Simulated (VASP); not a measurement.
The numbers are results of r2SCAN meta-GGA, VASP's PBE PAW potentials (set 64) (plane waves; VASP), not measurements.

A VASP calculation is set up with these files.

KPOINTS:
```
K-points
0
G
12 12 12
```

File POSCAR:
```
Na
1.0
 -2.0353059139   2.0353059139   2.0353059139
  2.0353059139  -2.0353059139   2.0353059139
  2.0353059139   2.0353059139  -2.0353059139
Na
1
Cart
  0.0000000000   0.0000000000   0.0000000000
```

INCAR:
```
SYSTEM  =  Na
PREC  =  Accurate; ENCUT  =  480; LREAL  =  .False.
LASPH  =  .True.
EDIFF  =  1E-7; NELM  =  100; ALGO  =  Normal
LMIXTAU  =  .True.
ISMEAR  =  1; SIGMA  =  0.1
METAGGA  =  R2SCAN
IBRION  =  2; NSW  =  40; ISIF  =  3
EDIFFG  =  -0.01; PSTRESS  =  10
LWAVE  =  .False.; LCHARG  =  .False.
```

POTCAR, in this order: Na_pv (PBE.64 set). Program: vasp_std.

Task: Predict the energy per atom (σ→0), band gap (on the k-mesh).

Result: 
The energy per atom (σ→0) is -341.5 kJ/mol-atom. The band gap (on the k-mesh) is none (metal, semimetal or under 0.01 eV).

**OSZICAR**
```
...
DAV:   5    -0.353968688980E+01    0.17659E-04   -0.43374E-06  1008   0.226E-02    0.449E-04
DAV:   6    -0.353968603207E+01    0.85772E-06   -0.27198E-07  1043   0.770E-03    0.145E-04
DAV:   7    -0.353968508346E+01    0.94862E-06   -0.15438E-07  1008   0.457E-03    0.131E-04
DAV:   8    -0.353968781081E+01   -0.27274E-05   -0.98338E-08  1008   0.496E-03    0.677E-05
DAV:   9    -0.353968739037E+01    0.42044E-06   -0.17833E-08   987   0.191E-03    0.111E-05
DAV:  10    -0.353968783570E+01   -0.44534E-06   -0.56896E-10   518   0.361E-04    0.643E-06
DAV:  11    -0.353968781307E+01    0.22633E-07   -0.68370E-10   518   0.333E-04
   2 F= -.33295159E+01 E0= -.33292707E+01  d E =-.288578E-04
```

The compound is Na in the bcc structure. This run relaxes it under an external pressure of 1 GPa, from a cell already compressed to nearly that pressure. F and E0 in the last line of OSZICAR include the pressure–volume term, which the energy per atom leaves out. Symmetry was kept, so distortions that lower it aren't found.
